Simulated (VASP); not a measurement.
VASP 6.6.1 run: InSb

INCAR

```
IBRION = -1
ISIF = 2
GGA = PE
EDIFF = 1E-7
NELM = 50
ENCUT = 520
ISMEAR = -1
PREC = Accurate
LCHARG = .FALSE.
NBANDS = 16
ALGO = Damped
TIME = 8
LASPH = .TRUE.
SIGMA = 0.02
LREAL = .FALSE.
NSW = 0
LWAVE = .FALSE.
```

KPOINTS

```
KPOINTS created by Atomic Simulation Environment
0
Gamma
8 8 8
0 0 0
```

POSCAR

```
In Sb
 1.0000000000000000
     3.7689761793755929    0.0000000000000000    0.0000000000000000
     0.0000000000000000    3.7689761793755929    0.0000000000000000
     0.0000000000000000    0.0000000000000000    3.7689761793755929
 In  Sb
   1   1
Cartesian
  0.0000000000000000  0.0000000000000000  0.0000000000000000
  1.8844880896877965  1.8844880896877965  1.8844880896877965
```

The recommended PBE PAW datasets give the neutral cell 18 valence electrons.

Command

```
mpirun -np 1 vasp_std
```

OSZICAR

```
N       E                     dE             d eps       ncg     rms           ort
DAV:   1     0.166935585228E+03    0.16694E+03   -0.79500E+03   560   0.139E+03
DAV:   2     0.422525301966E+02   -0.12468E+03   -0.12186E+03   560   0.325E+02
DAV:   3     0.504084593349E+01   -0.37212E+02   -0.36257E+02   560   0.169E+02
DAV:   4    -0.339359869926E+01   -0.84344E+01   -0.82966E+01   560   0.927E+01
DAV:   5    -0.629391910741E+01   -0.29003E+01   -0.28719E+01   560   0.425E+01
SDA:   6    -0.623917524505E+01    0.54744E-01   -0.43386E+01   560   0.542E+00   0.000E+00
DMP:   7     0.165571299063E+02    0.22796E+02   -0.69888E+03   560   0.856E+02  -0.524E+01
DMP:   8     0.106380039946E+04    0.10472E+04   -0.26372E+05   560   0.328E+04  -0.553E+02
DMP:   9     0.426017707352E+03   -0.63778E+03   -0.92693E+04   560   0.114E+04  -0.663E+02
DMP:  10     0.115282937680E+04    0.72681E+03   -0.40198E+05   560   0.499E+04  -0.116E+03
...
DMP:  42     0.194525565922E+04   -0.10782E+03   -0.89689E+04   560   0.101E+04  -0.336E+03
DMP:  43     0.175190736717E+04   -0.19335E+03   -0.30611E+24   560   0.345E+23  -0.112E+23
DMP:  44     0.169043757269E+04   -0.61470E+02   -0.69542E+04   560   0.763E+03  -0.319E+03
DMP:  45     0.149271521354E+04   -0.19772E+03   -0.54482E+04   560   0.590E+03  -0.272E+03
DMP:  46     0.138613006262E+04   -0.10659E+03   -0.51018E+04   560   0.546E+03  -0.275E+03
DMP:  47     0.119377383662E+04   -0.19236E+03   -0.37746E+04   560   0.396E+03  -0.228E+03
DMP:  48     0.112177587864E+04   -0.71998E+02   -0.34611E+04   560   0.356E+03  -0.229E+03
DMP:  49     0.905705245993E+03   -0.21607E+03   -0.24457E+04   560   0.244E+03  -0.184E+03
DMP:  50     0.833272878937E+03   -0.72432E+02   -0.22017E+04   560   0.214E+03  -0.183E+03
   1 F= 0.83327288E+03 E0= 0.83327288E+03  d E =0.000000E+00
```

Standard output (part)

```
POSCAR found type information on POSCAR InSb
 POSCAR found :  2 types and       2 ions
 LDA part: xc-table for (Slater+PW92), standard interpolation
 POSCAR, INCAR and KPOINTS ok, starting setup
 WAVECAR not read
 entering main loop
 final diagonalization occupied
|     The electronic self-consistency was not achieved in the given           |
|     number of steps (NELM). The forces and other quantities evaluated       |
|     might not be reliable so examine the results carefully. If you find     |
|     spurious results, we suggest increasing NELM, if you were close to      |
|     convergence or switching to a different ALGO or adjusting the           |
|     density mixing parameters otherwise.                                    |
```

It didn't converge.

The fault: damping step far too long.

The run took about 48 s on one core of a shared host (Intel Xeon Platinum 8488C) and held 0.19 GiB at most.
